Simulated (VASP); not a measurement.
# Al63N64 (a cell with a defect) in VASP: notebook, part 2 of 2

VASP 6.6.1. The steps go on from the part before.

## (3) Single point, HSE06

POSCAR is that of step 2.

INCAR.step1

```
SYSTEM = Al63N64
  ALGO = Normal
  EDIFF = 1E-5
  ENCUT = 520
  GGA = PE
  ISIF = 2
  ISMEAR = 0
  LASPH = .True.
  LCHARG = .False.
  LREAL = Auto
  LUSENCCL = .False.
  LWAVE = .True.
  NBANDS = 324
  NELECT = 512.0
  NELM = 60
  PREC = Accurate
  SIGMA = 0.01
```

INCAR.step2

```
SYSTEM = Al63N64
  ALGO = Normal
  EDIFF = 1E-7
  ENCUT = 520
  GGA = PE
  HFSCREEN = 0.2079
  ISIF = 2
  ISMEAR = 0
  ISTART = 1
  LASPH = .True.
  LCHARG = .False.
  LHFCALC = .True.
  LREAL = Auto
  LUSENCCL = .False.
  LWAVE = .False.
  NBANDS = 324
  NELECT = 512.0
  NELM = 60
  PREC = Accurate
  PRECFOCK = Fast
  SIGMA = 0.01
```

KPOINTS

```
k-points
0
Gamma
  1 1 1
  0 0 0
```

Potentials or basis: VASP PAW PBE potentials, release 64 (Al, N).

The run is started by

```bash
$ cat potpaw_PBE.64/Al/POTCAR potpaw_PBE.64/N/POTCAR > POTCAR
$ cp INCAR.step1 INCAR
$ mpirun -np 1 vasp_gam > vasp.out
$ cp INCAR.step2 INCAR
$ mpirun -np 1 vasp_gam > vasp.out
```

OUTCAR:

```text
SYSTEM = Al63N64
   EDIFF = 1E-7
   ENCUT = 520
   GGA = PE
   HFSCREEN = 0.2079
   ISIF = 2
   ISMEAR = 0
   ISTART = 1
   LASPH = .True.
   LHFCALC = .True.
   LREAL = Auto
   NELECT = 512.0
   NELM = 60
   PREC = Accurate
   PRECFOCK = Fast

 ion  position               nearest neighbor table
   1  0.072  0.094  0.916- 100 1.91 122 1.91  96 1.91  65 2.03  64 2.46  32 2.92  36 2.92  58 2.92
                             5 3.13  27 3.13  17 3.13  13 3.13  21 3.13  23 3.13  33 3.20  37 3.21
   2  0.332  0.835  0.917- 123 1.86 101 1.86  97 1.89  66 1.91  59 3.07  37 3.07  56 3.08  38 3.08
                            34 3.08  33 3.08  18 3.10  14 3.10  24 3.11   6 3.11  20 3.14  22 3.14
   3  0.584  0.582  0.916-  67 1.88 102 1.89 120 1.89  98 1.90  34 3.09  38 3.09  56 3.09  23 3.10
                            21 3.10   7 3.10  25 3.10  39 3.11  57 3.11  19 3.11  15 3.11  35 3.11
   4  0.585  0.086  0.670- 103 1.79 125 1.91  68 1.92 107 1.92  39 2.99  36 3.03  43 3.05  20 3.06
                            61 3.07  40 3.08  62 3.08  26 3.10  24 3.10  30 3.13   8 3.15
   5  0.832  0.832  0.666- 100 1.86 104 1.89 126 1.90  69 1.90  37 3.05  40 3.07  41 3.08  62 3.08
                            63 3.08   9 3.10  25 3.10  36 3.11  21 3.11  31 3.12   1 3.13  27 3.14
[... 485 lines left out ...]
      3     -10.8789      2.00000
      4     -10.7959      2.00000
      5     -10.7901      2.00000
      6     -10.7630      2.00000
[... 260 lines left out ...]
    267      12.1983      0.00000
    268      12.2538      0.00000
 [bands above 268 left out]

------------------------ aborting loop because EDIFF is reached ----------------------------------------

  FORCE on cell =-STRESS in cart. coord.  units (eV):
  Direction    XX          YY          ZZ          XY          YZ          ZX
  --------------------------------------------------------------------------------------
  -------------------------------------------------------------------------------------
  Total       23.1331520     22.0734554     14.0939928     -0.9177241     -0.0307107      0.0531921
  in kB       27.7070316     26.4378122     16.8806527     -1.0991762     -0.0367828      0.0637093
  external PRESSURE =      23.6751655 kB  Pullay stress =       0.0000000 kB

 VOLUME and BASIS-vectors are now :
 -----------------------------------------------------------------------------
  energy-cutoff  :      520.00
  volume of cell :     1337.69
      direct lattice vectors                 reciprocal lattice vectors
    -3.113000000 -5.391874164  9.962000000     0.000000000 -0.092732134  0.050190725
    -3.113000000 -5.391874164 -9.962000000     0.000000000 -0.092732134 -0.050190725
    12.452000000  0.000000000  0.000000000     0.080308384 -0.046366067  0.000000000

 POSITION                                       TOTAL-FORCE (eV/Angst)
 -----------------------------------------------------------------------------------
     10.89255     -0.89695     -0.21818        -0.001069      0.000617     -0.044966
      7.78624     -6.29268     -5.00458        -0.016957      0.009790     -0.005254
      7.78013     -6.28915      0.01532        -0.005649      0.003261      0.016907
      6.25309     -3.61759      4.97099         0.071990     -0.025669     -0.018056
      3.11665     -8.97424      0.00593         0.025941     -0.014066     -0.002720
      6.24516     -3.58866     -5.00964        -0.001947      0.000547      0.012409
[... 119 lines left out ...]
      1.55122     -9.88206     -0.57734        -0.012398      0.007158     -0.001897
      4.66548     -4.49091     -5.56407         0.002645     -0.001527     -0.029599
 -----------------------------------------------------------------------------------
    total drift:                                0.007037     -0.004066      0.012889

  FREE ENERGIE OF THE ION-ELECTRON SYSTEM (eV)
  ---------------------------------------------------
  free  energy   TOTEN  =     -1081.2291851711 eV

  energy  without entropy=    -1081.2291851711  energy(sigma->0) =    -1081.22918517
```

Run time: 11 min. Hardware: 1 × NVIDIA H100 80GB with 1 thread of AMD EPYC 7R13 (Zen 3), shared host; peak memory 1.9 GiB.

Results:

| Item | Value |
| --- | --- |
| Free energy | -1081.2292 eV |
| Largest force | 0.260 eV/Å |

Forces on the atoms (eV/Å):
```
Al  -0.001  0.001 -0.045
Al  -0.017  0.010 -0.005
Al  -0.006  0.003  0.017
Al   0.072 -0.026 -0.018
Al   0.026 -0.014 -0.003
Al  -0.002  0.001  0.012
Al   0.004 -0.004  0.015
Al   0.018  0.009 -0.005
Al   0.008  0.001  0.004
Al   0.002 -0.020 -0.005
Al   0.003 -0.008  0.004
Al   0.012  0.073 -0.019
Al   0.001  0.027 -0.003
Al  -0.013 -0.010  0.000
Al  -0.004  0.002  0.018
Al  -0.058 -0.047 -0.019
Al  -0.023 -0.014 -0.003
Al   0.002  0.017  0.000
Al  -0.004  0.002  0.018
Al  -0.070 -0.027 -0.019
Al  -0.023 -0.008  0.010
Al  -0.011  0.074 -0.019
Al  -0.005  0.024  0.010
Al  -0.001  0.001  0.012
Al   0.005 -0.002  0.015
Al   0.058 -0.050 -0.018
Al   0.025 -0.015 -0.003
Al   0.002 -0.001  0.013
Al   0.000  0.000  0.002
Al   0.015 -0.009  0.000
Al   0.004 -0.003  0.004
Al  -0.083  0.048  0.041
Al  -0.002  0.001  0.000
Al  -0.001  0.001  0.004
Al   0.001 -0.001  0.071
Al   0.000 -0.091  0.042
Al   0.003 -0.004  0.000
Al   0.014  0.009  0.000
Al   0.005  0.004  0.072
Al  -0.001 -0.015 -0.006
Al  -0.003 -0.001  0.008
Al   0.012  0.008 -0.006
Al  -0.001  0.003  0.008
Al  -0.012  0.007 -0.006
Al  -0.005  0.002  0.005
Al   0.001 -0.002  0.000
Al  -0.003 -0.001  0.007
Al  -0.012  0.007 -0.006
Al  -0.004  0.003  0.005
Al   0.002  0.000  0.000
Al  -0.001  0.003  0.007
Al  -0.016 -0.008 -0.004
Al  -0.004  0.009  0.004
Al  -0.001  0.019 -0.004
Al  -0.010 -0.002  0.004
Al  -0.001 -0.016  0.000
Al  -0.001 -0.006  0.072
Al   0.078  0.046  0.042
Al   0.005  0.000  0.000
Al   0.000  0.000  0.002
Al   0.009 -0.005  0.007
Al   0.015 -0.009 -0.011
Al   0.001 -0.001  0.005
N    0.003 -0.002  0.144
N    0.010 -0.006  0.079
N    0.002 -0.001  0.002
N    0.000  0.000 -0.040
N   -0.009  0.018  0.013
N   -0.005  0.005 -0.011
N   -0.006 -0.003  0.006
N   -0.029  0.018 -0.011
N   -0.005  0.000 -0.001
N   -0.003  0.015 -0.010
N   -0.002  0.004 -0.001
N   -0.014 -0.005 -0.010
N    0.007 -0.016  0.012
N    0.007  0.001 -0.013
N    0.007  0.008  0.001
N   -0.002 -0.028 -0.012
N    0.017  0.002  0.012
N    0.003 -0.006 -0.013
N   -0.003 -0.010  0.001
N    0.024  0.015 -0.012
N    0.011  0.020  0.016
N   -0.003 -0.024 -0.015
N   -0.012 -0.019  0.016
N    0.019  0.015 -0.015
N    0.000  0.007  0.006
N   -0.030  0.016 -0.011
N   -0.020 -0.001  0.013
N   -0.007  0.002 -0.011
N    0.001 -0.001  0.003
N   -0.006  0.003 -0.009
N   -0.012  0.007 -0.002
N   -0.002  0.001 -0.007
N    0.004 -0.003  0.018
N    0.000  0.000  0.011
N    0.005 -0.003 -0.013
N    0.209 -0.121 -0.094
N   -0.001  0.002  0.017
N   -0.019 -0.020 -0.005
N   -0.001 -0.001 -0.006
N    0.001  0.236 -0.097
N   -0.004  0.002  0.001
N   -0.019 -0.011 -0.024
N   -0.004  0.002  0.001
N    0.000  0.022 -0.024
N    0.003 -0.007  0.002
N    0.002  0.001 -0.008
N    0.003 -0.003 -0.006
N    0.023 -0.017 -0.023
N    0.007  0.001  0.002
N    0.000 -0.002 -0.008
N    0.004 -0.001 -0.006
N    0.027 -0.011 -0.023
N    0.016  0.003  0.005
N    0.001 -0.030 -0.021
N    0.005 -0.015  0.005
N    0.027  0.014 -0.021
N    0.000  0.001 -0.006
N   -0.204 -0.119 -0.097
N   -0.002  0.000  0.017
N    0.008  0.027 -0.005
N   -0.001  0.000  0.004
N   -0.025  0.014 -0.017
N   -0.012  0.007 -0.002
N    0.003 -0.002 -0.030
```

Caveat: the k points lie up to 0.66 Å⁻¹ apart; the cell carries a net charge on a neutralising background, which shifts energy and pressure; the cell is charged against a uniform background, so pressure and absolute levels hang on convention; the PAW data sets were made with another functional, which shifts forces and pressure a little.
